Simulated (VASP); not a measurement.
Input:

```
CELL_PARAMETERS angstrom
      0.00000     3.36179     3.36179
      3.36179     0.00000     3.36179
      3.36179     3.36179     0.00000
ATOMIC_POSITIONS crystal
  Sr 0.00000 0.00000 0.00000
  Te 0.47769 0.47769 0.52231
```

Method: PBE GGA, VASP's PBE PAW potentials (set 64) (plane waves; VASP 6.6.1). Settings: 480 eV cut-off, 6×6×6 Γ-centred mesh, Gaussian smearing of 0.050 eV, potentials Sr_sv Te.

Q: Which forces act on the atoms, in eV/Å?

A: 
```csv
atom,Fx,Fy,Fz
Sr1,0.000,0.000,-0.373
Te2,0.000,0.000,0.373
```

Q: Give the stress tensor in GPa (positive for a compressed cell).

A: 
```
-0.05   0.00   0.00
 0.00  -0.05   0.00
 0.00   0.00   0.78
```
The pressure is its mean diagonal, 0.23 GPa.

The compound is SrTe in the rock salt structure. This cell was strained or had an atom moved on purpose.
